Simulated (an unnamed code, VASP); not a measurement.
# Cross-check of H90C64N16O5 between VASP and the unnamed code, part 2 of 2

Wanted: the spread between two codes on one cell, functional and k mesh. The cell is taken from a series of runs on this material, whose earlier steps may have relaxed, scaled, displaced or heated it; both programs get it as it stands.

VASP 6.6.1 and the unnamed code.

So far. Step 2 (VASP: single point, PBE with D3(BJ)): The run ends at a pressure of 2.49 GPa, with forces up to 4.1 eV/Å.

**4. Differences**

Known differences besides the potentials themselves: the cutoff is 420 eV in the unnamed code and 600 eV in VASP (PREC = Accurate, projectors in real space). Total energies have different zeros and are not compared.

The two programs side by side:

```csv
quantity,unnamed code,VASP,difference
pressure (GPa),2.53,2.49,+0.04
gap on the k mesh (eV),3.516,3.512,+0.004
```

Forces on 10 of the 175 atoms, those with the largest forces and the largest differences (eV/Å; atoms numbered as in POSCAR):

```csv
atom,"unnamed code x, y, z","VASP x, y, z"
C19,"0.569, 2.039, 2.864","0.586, 2.062, 2.929"
C50,"-3.206, 0.511, -0.372","-3.253, 0.538, -0.390"
C62,"3.136, 0.968, 1.294","3.190, 0.991, 1.280"
C63,"-3.695, -1.500, -0.927","-3.707, -1.446, -0.991"
N68,"-1.229, -1.257, 1.403","-1.191, -1.199, 1.321"
N69,"0.017, -0.626, 0.917","0.094, -0.545, 0.900"
N75,"-0.232, 0.700, 3.166","-0.204, 0.696, 3.258"
N78,"0.969, 2.029, -2.290","0.953, 1.937, -2.228"
N80,"-2.067, 0.817, -2.365","-2.159, 0.804, -2.403"
H122,"-0.358, 1.696, 3.493","-0.357, 1.690, 3.481"
```

The forces differ by 33 meV/Å r.m.s., which is 3.4 % of the r.m.s. force of 0.970 eV/Å (both taken over all components). A gap on the mesh is an upper bound, since the band edges may lie between its points.

**5. Outcome**

| Property | Result |
| --- | --- |
| r.m.s. force difference (single point, PBE with D3(BJ)) | 3.4 % of the r.m.s. force |

**Reading.** The r.m.s. force difference is 3.4 % of the r.m.s. force (single point, PBE with D3(BJ)), beyond the 3 % picked in this series as the mark of a large difference. What causes the difference of the single point, PBE with D3(BJ) pair stays open here. Such differences can come from data sets, numerical settings and the points named under the comparisons, not from the functional's error against experiment.

What the underlying runs cost (PBE+D3(BJ), H90C64N16O5, 175 atoms, k-mesh 1×1×1), on shared hosts:

| program | run | cutoff | hardware | wall time |
| --- | --- | --- | --- | --- |
| VASP | SCF | 600 eV | 1 × NVIDIA H100 80GB HBM3 (shared with other runs) with 1 MPI rank × 3 threads of AMD EPYC 7R13 (Zen 3) | not given |
| unnamed code | SCF and DOS | 420 eV | 8 threads of Intel Xeon Platinum 8488C (Sapphire Rapids) | 13 s |

[Lines on the potential files, build, host, timing and source positions are cut from VASP's logs without a mark.]

[Logs are printed without paths, hosts, clocks, repeated set-up lines and the standing remarks that a program may print on its own settings, such as how far it seeks lower states.]

[Hosts, paths, dates, database ids (printed as entryN), source tags and the programs' standing remarks are cut or masked in the printed files.]

[VASP runs that did not converge can be left out without a line of their own.]
